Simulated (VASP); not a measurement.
# A slab model of 1T-SnS2 monolayer, part 3 of 3

How does 1T-SnS2 monolayer behave as a surface?

VASP 6.6.1; r2SCAN; plane waves and PAW (S, Sn).

So far. Step 2 (Surface relaxation): The run ended after 15 ionic steps, 3.591 eV below its first step, once forces and stress met EDIFFG = -0.02. Step 3 (Vacuum level and density of states): The vacuum level lies 7.11 eV above the highest filled level at the upper face; both faces agree, as the slab has next to no dipole.

## Step 4: The slab in a field, field -0.1

A field across the slab, with the atoms held, gives the electronic response: the dipole changes linearly with the field, and the energy has a linear term from the slab's own dipole and a quadratic one from its polarisability.

INCAR

```
SYSTEM = SnS2
PREC = Normal
ENCUT = 340
EDIFF = 1E-06
NELM = 120
ISMEAR = -1
SIGMA = 0.05
LREAL = .FALSE.
ALGO = Normal
METAGGA = R2SCAN
LASPH = .TRUE.
NBANDS = 14
LORBIT = 11
LWAVE = .FALSE.
LCHARG = .FALSE.
KPAR = 2
IDIPOL = 3
LDIPOL = .TRUE.
DIPOL = 0.5 0.5 0.5
EFIELD = -0.1
LVHAR = .TRUE.
```

POSCAR

```
SnS2
1.0
    3.6630453319      0.0000000000      0.0000000000
   -1.8315226659      3.1722903126      0.0000000000
    0.0000000000      0.0000000000     19.8151668427
S Sn
2 1
Direct
    0.6666666667      0.3333333333      0.4261108454
    0.3333333333      0.6666666667      0.5738891546
    0.0000000000      0.0000000000      0.5000000000
```

KPOINTS

```
Automatic mesh
0
Gamma
12 12 1
0 0 0
```

Potentials, in the order of the species: S and Sn (PBE family, release 64).

On the command line:

```sh
> mpirun -np 2 vasp_std
```

Log:

```text
[banner, memory and clock lines left out]
running    2 mpi-ranks, on    1 nodes
 distrk:  each k-point on    1 cores,    2 groups
 distr:  one band on    1 cores,    1 groups

 POSCAR found type information on POSCAR S Sn
 POSCAR found :  2 types and       3 ions
 [... a notice as in an earlier step ...]

 LDA part: xc-table for (None), standard interpolation
 POSCAR, INCAR and KPOINTS ok, starting setup
 FFT: planning ... GRIDC
 FFT: planning ... GRID_SOFT
 FFT: planning ... GRID
 WAVECAR not read
 entering main loop
       N       E                     dE             d eps       ncg     rms          rms(c)
DAV:   1     0.706476039393E+02    0.70648E+02   -0.41199E+03   532   0.585E+02
DAV:   2    -0.331169838450E+02   -0.10376E+03   -0.96500E+02   912   0.135E+02
DAV:   3    -0.451030171612E+02   -0.11986E+02   -0.11805E+02   682   0.560E+01
DAV:   4    -0.454077180797E+02   -0.30470E+00   -0.30344E+00   690   0.109E+01
DAV:   5    -0.454155555000E+02   -0.78374E-02   -0.78365E-02   706   0.181E+00    0.836E+00
DAV:   6    -0.422499955540E+02    0.31656E+01   -0.11776E+00   724   0.716E+00    0.703E+00
DAV:   7    -0.422495909321E+02    0.40462E-03   -0.42327E-01   712   0.368E+00    0.135E+00
DAV:   8    -0.422437913844E+02    0.57995E-02   -0.25050E-02   676   0.106E+00    0.932E-01
DAV:   9    -0.422451663960E+02   -0.13750E-02   -0.38242E-03   670   0.441E-01    0.178E-01
DAV:  10    -0.422452179002E+02   -0.51504E-04   -0.20223E-04   622   0.111E-01    0.844E-02
DAV:  11    -0.422454260250E+02   -0.20812E-03   -0.10865E-04   652   0.716E-02    0.502E-02
DAV:  12    -0.422455029124E+02   -0.76887E-04   -0.21213E-05   694   0.396E-02    0.167E-02
DAV:  13    -0.422455394741E+02   -0.36562E-04   -0.46666E-06   670   0.165E-02    0.116E-02
DAV:  14    -0.422455923338E+02   -0.52860E-04   -0.85117E-06   700   0.191E-02    0.518E-03
DAV:  15    -0.422456190879E+02   -0.26754E-04   -0.18298E-06   718   0.116E-02    0.278E-03
DAV:  16    -0.422456408240E+02   -0.21736E-04   -0.16417E-06   680   0.860E-03    0.163E-03
DAV:  17    -0.422456432283E+02   -0.24042E-05   -0.26453E-06   718   0.119E-02    0.300E-03
DAV:  18    -0.422456512022E+02   -0.79739E-05   -0.36349E-07   512   0.624E-03    0.201E-03
DAV:  19    -0.422456555623E+02   -0.43601E-05   -0.35921E-07   494   0.584E-03    0.130E-03
DAV:  20    -0.422456553421E+02    0.22014E-06   -0.11571E-07   548   0.356E-03
   1 F= -.42245655E+02 E0= -.42245655E+02  d E =-.550667E-09
```

It took 27 s on 2 MPI ranks of Intel Xeon 6975P-C (Granite Rapids), shared host; peak memory 0.35 GiB.

Parts of OUTCAR (step 4):

```text
The static configuration has the point symmetry D_3d.

 Found     19 irreducible k-points:

   NELECT =      16.0000    total number of electrons

 dipolmoment           0.000000      0.000000     -0.029960 electrons x Angstroem

 E-fermi :  -3.0737

 k-point     1 :       0.0000    0.0000    0.0000
  band No.  band energies     occupation
    ...
      4      -4.9041      2.00000
      5      -4.5935      2.00000
      6      -4.5935      2.00000
      7      -4.1936      2.00000
      8      -4.1936      2.00000
      9      -1.1065      0.00000
     10       0.3214      0.00000
     11       1.8554      0.00000
     12       1.8554      0.00000
     13       2.7190      0.00000
    ...

 k-point     2 :       0.0833    0.0000    0.0000
  band No.  band energies     occupation
    ...
      4      -5.1889      2.00000
      5      -4.8618      2.00000
      6      -4.8344      2.00000
      7      -4.4737      2.00000
      8      -4.1141      2.00000
      9      -0.8308      0.00000
     10       0.7198      0.00000
     11       1.7653      0.00000
     12       2.0410      0.00000
     13       2.8425      0.00000
    ...

  Total        0.0158808      0.0158808     -0.0542699      0.0000000      0.0000000      0.0000000
  in kB        0.1105022      0.1105022     -0.3776218      0.0000000      0.0000000      0.0000000
  external PRESSURE =      -0.0522058 kB  Pullay stress =       0.0000000 kB

 POSITION                                       TOTAL-FORCE (eV/Angst)
 -----------------------------------------------------------------------------------
      1.83152      1.05743      8.44346         0.000000     -0.000000     -0.004116
     -0.00000      2.11486     11.37171        -0.000000      0.000000     -0.036647
      0.00000      0.00000      9.90758         0.000000     -0.000000      0.040763
 -----------------------------------------------------------------------------------
    total drift:                                0.000001     -0.000006      0.000048

  FREE ENERGIE OF THE ION-ELECTRON SYSTEM (eV)
  ---------------------------------------------------
  free  energy   TOTEN  =       -42.2456553421 eV

  energy  without entropy=      -42.2456553416  energy(sigma->0) =      -42.24565534

 vacuum level on the upper side and lower side of the slab         3.745         2.320

 total charge
# of ion       s       p       d       tot
------------------------------------------
    1        1.350   2.368   0.000   3.719
    2        1.351   2.365   0.000   3.716
    3        1.178   1.543   0.415   3.136
--------------------------------------------------
tot          3.880   6.276   0.415  10.570

[... 8 parts as in an earlier step ...]

[... 5 further parts left out ...]
```

This step gave:

```
electronic cycles              : 20
free energy (TOTEN)            : -42.25 eV
Fermi energy                   : -3.074 eV
dipole moment                  : 0, 0, -0.02996 e·Å
least direct gap on the k-mesh : 2.217 eV
```

Zero at the Fermi level. Planar average of the electrostatic potential against height:

| height (Å) | planar average of the electrostatic potential (eV) |
| --- | --- |
| 0.0 | 6.11 |
| 0.5 | 5.40 |
| 1.0 | 5.45 |
| 1.5 | 5.50 |
| 2.0 | 5.55 |
| 2.5 | 5.60 |
| 3.0 | 5.65 |
| 3.5 | 5.70 |
| 4.0 | 5.75 |
| 4.5 | 5.80 |
| 5.0 | 5.85 |
| 5.5 | 5.90 |
| 6.0 | 5.93 |
| 6.5 | 5.91 |
| 7.0 | 5.62 |
| 7.5 | 4.03 |
| 8.0 | -3.71 |
| 8.5 | -9.82 |
| 9.0 | -6.97 |
| 9.5 | -7.94 |
| 10.0 | -9.19 |
| 10.5 | -6.79 |
| 11.0 | -8.26 |
| 11.5 | -8.91 |
| 12.0 | 0.258 |
| 12.5 | 4.98 |
| 13.0 | 5.96 |
| 13.5 | 6.19 |
| 14.0 | 6.27 |
| 14.5 | 6.33 |
| 15.0 | 6.38 |
| 15.5 | 6.43 |
| 16.0 | 6.48 |
| 16.5 | 6.53 |
| 17.0 | 6.58 |
| 17.5 | 6.63 |
| 18.0 | 6.68 |
| 18.5 | 6.73 |
| 19.0 | 6.78 |
| 19.5 | 6.75 |

VASP counts the dipole in electrons times Å, so a positive number points the physical dipole along −c. A positive EFIELD is likewise a physical field along −c.

Energy at zero smearing: -42.24566 eV.

## Step 5: The slab in a field, field 0.1

Edit INCAR of step 4 so:

```diff
@@ -19,3 +19,3 @@
 DIPOL = 0.5 0.5 0.5
-EFIELD = -0.1
+EFIELD = 0.1
 LVHAR = .TRUE.
```

POSCAR is that of step 4.

KPOINTS is that of step 4.

On the command line:

```sh
> mpirun -np 2 vasp_std
```

Log:

```text
[... set-up lines as in an earlier step ...]
 entering main loop
       N       E                     dE             d eps       ncg     rms          rms(c)
DAV:   1     0.708194118164E+02    0.70819E+02   -0.41201E+03   532   0.585E+02
DAV:   2    -0.330314592304E+02   -0.10385E+03   -0.97399E+02   910   0.136E+02
DAV:   3    -0.451084835897E+02   -0.12077E+02   -0.11906E+02   712   0.559E+01
DAV:   4    -0.454078569322E+02   -0.29937E+00   -0.29854E+00   678   0.109E+01
DAV:   5    -0.454155021006E+02   -0.76452E-02   -0.76429E-02   732   0.179E+00    0.838E+00
DAV:   7    -0.422500279202E+02   -0.26974E-04   -0.42878E-01   712   0.370E+00    0.131E+00
DAV:   8    -0.422437739232E+02    0.62540E-02   -0.26095E-02   652   0.108E+00    0.929E-01
DAV:   9    -0.422451648003E+02   -0.13909E-02   -0.39039E-03   664   0.444E-01    0.181E-01
DAV:  10    -0.422452165988E+02   -0.51799E-04   -0.20421E-04   616   0.111E-01    0.835E-02
DAV:  11    -0.422454273294E+02   -0.21073E-03   -0.11022E-04   652   0.723E-02    0.504E-02
DAV:  12    -0.422455031832E+02   -0.75854E-04   -0.21290E-05   694   0.397E-02    0.172E-02
DAV:  13    -0.422455389610E+02   -0.35778E-04   -0.44957E-06   664   0.163E-02    0.118E-02
DAV:  14    -0.422455920786E+02   -0.53118E-04   -0.87010E-06   700   0.195E-02    0.525E-03
DAV:  15    -0.422456188306E+02   -0.26752E-04   -0.17219E-06   730   0.115E-02    0.277E-03
DAV:  16    -0.422456403251E+02   -0.21495E-04   -0.16676E-06   674   0.888E-03    0.168E-03
DAV:  17    -0.422456431443E+02   -0.28191E-05   -0.27965E-06   718   0.121E-02    0.311E-03
DAV:  18    -0.422456514370E+02   -0.82927E-05   -0.39612E-07   520   0.657E-03    0.201E-03
DAV:  19    -0.422456559889E+02   -0.45520E-05   -0.40625E-07   500   0.638E-03    0.139E-03
DAV:  20    -0.422456576381E+02   -0.16491E-05   -0.89880E-08   560   0.311E-03    0.133E-03
DAV:  21    -0.422456524591E+02    0.51790E-05   -0.53714E-07   466   0.782E-03    0.343E-04
DAV:  22    -0.422456529887E+02   -0.52964E-06   -0.67701E-08   560   0.251E-03
   1 F= -.42245653E+02 E0= -.42245653E+02  d E =-.551229E-09
```

Wall time 29 s (2 MPI ranks); peak memory 0.35 GiB; 57 s of CPU time.

From OUTCAR (step 5):

```text
   NELECT =      16.0000    total number of electrons

 dipolmoment           0.000000      0.000000      0.030053 electrons x Angstroem

 E-fermi :  -3.0740

 k-point     1 :       0.0000    0.0000    0.0000
  band No.  band energies     occupation
    ...
      4      -4.9040      2.00000
      5      -4.5933      2.00000
      6      -4.5933      2.00000
      7      -4.1935      2.00000
      8      -4.1935      2.00000
      9      -1.1064      0.00000
     10       0.3215      0.00000
     11       1.8555      0.00000
     12       1.8556      0.00000
     13       2.7179      0.00000
    ...

  Total        0.0155367      0.0155367     -0.0543744      0.0000000      0.0000000     -0.0000000
  in kB        0.1081076      0.1081076     -0.3783483      0.0000000      0.0000000     -0.0000000
  external PRESSURE =      -0.0540443 kB  Pullay stress =       0.0000000 kB

 POSITION                                       TOTAL-FORCE (eV/Angst)
 -----------------------------------------------------------------------------------
      1.83152      1.05743      8.44346        -0.000000      0.000000      0.036564
     -0.00000      2.11486     11.37171         0.000000     -0.000000      0.004214
      0.00000      0.00000      9.90758         0.000000      0.000000     -0.040778
 -----------------------------------------------------------------------------------
    total drift:                               -0.000005      0.000006     -0.000200

  FREE ENERGIE OF THE ION-ELECTRON SYSTEM (eV)
  ---------------------------------------------------
  free  energy   TOTEN  =       -42.2456529887 eV

  energy  without entropy=      -42.2456529882  energy(sigma->0) =      -42.24565299

 vacuum level on the upper side and lower side of the slab         2.320         3.745

[... 8 parts as in an earlier step ...]

[... 9 further parts left out ...]
```

This step gave:

* electronic cycles: 22
* dipole moment: 0, 0, 0.03005 e·Å

Zero at the Fermi level. Planar average of the electrostatic potential against height:

| height (Å) | planar average of the electrostatic potential (eV) |
| --- | --- |
| 0.0 | 6.11 |
| 0.5 | 6.81 |
| 1.0 | 6.76 |
| 1.5 | 6.71 |
| 2.0 | 6.66 |
| 2.5 | 6.61 |
| 3.0 | 6.56 |
| 3.5 | 6.51 |
| 4.0 | 6.46 |
| 4.5 | 6.41 |
| 5.0 | 6.36 |
| 5.5 | 6.31 |
| 6.0 | 6.25 |
| 6.5 | 6.13 |
| 7.0 | 5.75 |
| 7.5 | 4.10 |
| 8.0 | -3.67 |
| 8.5 | -9.80 |
| 9.0 | -6.95 |
| 9.5 | -7.92 |
| 10.0 | -9.19 |
| 10.5 | -6.80 |
| 11.0 | -8.28 |
| 11.5 | -8.93 |
| 12.0 | 0.213 |
| 12.5 | 4.89 |
| 13.0 | 5.80 |
| 13.5 | 5.93 |
| 14.0 | 5.92 |
| 14.5 | 5.88 |
| 15.0 | 5.83 |
| 15.5 | 5.78 |
| 16.0 | 5.73 |
| 16.5 | 5.68 |
| 17.0 | 5.63 |
| 17.5 | 5.58 |
| 18.0 | 5.53 |
| 18.5 | 5.48 |
| 19.0 | 5.43 |
| 19.5 | 5.46 |

Energy at zero smearing: -42.24565 eV.

## Step 6: Derived quantities

This step: slab, r2SCAN; plane waves and PAW (VASP 6.6.1).

No new run; the numbers come from the runs before.

This step gave:

| Property | Result |
| --- | --- |
| polarisability per area of the slab or monolayer | 0.3718 Å |
| ionisation potential at the upper face | 7.114 eV |

VASP counts both for electrons: a positive EFIELD is a field along -c, and a positive dipole, in electrons times A, points along -c. Field, by row:

```
EFIELD (eV/Å)  dipole along z (e Å)  energy change (eV)
         -0.1              -0.02996           -0.001502
            0                     0                   0
          0.1               0.03005             -0.0015
```

The polarisability is the slope of the dipole against the field, as a volume for each unit of area.

## Step 7: Slab, bad settings

This step: r2SCAN; plane waves and PAW (S, Sn) (VASP 6.6.1).

As a lesson, the run is repeated with a fault in its input.

Edit INCAR of step 5 so:

```diff
@@ -4,3 +4,3 @@
 EDIFF = 1E-06
-NELM = 120
+NELM = 51
 ISMEAR = -1
@@ -19,3 +19,6 @@
 DIPOL = 0.5 0.5 0.5
-EFIELD = 0.1
 LVHAR = .TRUE.
+LVACPOTAV = .TRUE.
+IMIX = 1
+AMIX = 3
+BMIX = 1E-04
```

POSCAR is that of step 5.

KPOINTS is that of step 5.

On the command line:

```sh
> mpirun -np 2 vasp_std
```

Log:

```text
[... set-up lines as in an earlier step ...]
 entering main loop
       N       E                     dE             d eps       ncg     rms          rms(c)
DAV:   1     0.709606358037E+02    0.70961E+02   -0.41185E+03   532   0.585E+02
DAV:   2    -0.329687943807E+02   -0.10393E+03   -0.96837E+02   902   0.135E+02
DAV:   3    -0.450959861065E+02   -0.12127E+02   -0.11956E+02   718   0.562E+01
DAV:   4    -0.453988356339E+02   -0.30285E+00   -0.30216E+00   702   0.109E+01
[...]
DAV:   9    -0.648650581756E+05   -0.54759E+05   -0.20883E+05   840   0.232E+03    0.543E+02
DAV:  10    -0.336055902549E+06   -0.27119E+06   -0.61457E+05  1064   0.581E+03    0.108E+03
DAV:  11    -0.149257100493E+07   -0.11565E+07   -0.13932E+06   924   0.130E+04    0.216E+03
 -----------------------------------------------------------------------------
|                                                                             |
|     EEEEEEE  RRRRRR   RRRRRR   OOOOOOO  RRRRRR      ###     ###     ###     |
|     E        R     R  R     R  O     O  R     R     ###     ###     ###     |
|     E        R     R  R     R  O     O  R     R     ###     ###     ###     |
|     EEEEE    RRRRRR   RRRRRR   O     O  RRRRRR       #       #       #      |
|     E        R   R    R   R    O     O  R   R                               |
|     E        R    R   R    R   O     O  R    R      ###     ###     ###     |
|     EEEEEEE  R     R  R     R  OOOOOOO  R     R     ###     ###     ###     |
|                                                                             |
|     ERROR FEXCP: supplied Exchange-correletion table                        |
|      is too small, maximal index : 4001                                     |
|                                                                             |
|       ---->  I REFUSE TO CONTINUE WITH THIS SICK JOB ... BYE!!! <----       |
|                                                                             |
 -----------------------------------------------------------------------------

1
1
```

Run time: 16 s. Hardware: 2 MPI ranks.

The run ended with an error.

VASP's message: “ERROR FEXCP: supplied Exchange-correletion table is too small, maximal index : 4001”. No number of this run is used.

The fault in the input: mixing far too strong (IMIX = 1, AMIX = 3.0 and BMIX = 0.0001). Lower AMIX to 0.4 or under and return to the default mixer.

## Step 8: Summary of results

- ionisation potential of the clean slab: 7.11 eV
- polarisability per area of the slab or monolayer: 0.372 Å

What this shows: The ionisation potential is 7.11 eV at both faces. The atom that ends on top (S) moved outwards by 0.56 Å, counted from the mean of all atoms. Semilocal band edges put the ionisation potential too low and the gap too small. The slab has a gap, so the level below the vacuum is counted from the highest filled level.

[Lines on the potential files, build, host, timing and source positions are cut from VASP's logs without a mark.]

[Logs are printed without paths, hosts, clocks, repeated set-up lines and the standing remarks that a program may print on its own settings, such as how far it seeks lower states.]

[Hosts, paths, dates, database ids (printed as entryN), source tags and the programs' standing remarks are cut or masked in the printed files.]

[Runs that stopped without an error message from VASP are left out.]

[In band tables of VASP the shares of atoms and orbitals are scaled to a sum of 1 inside the atoms' spheres.]
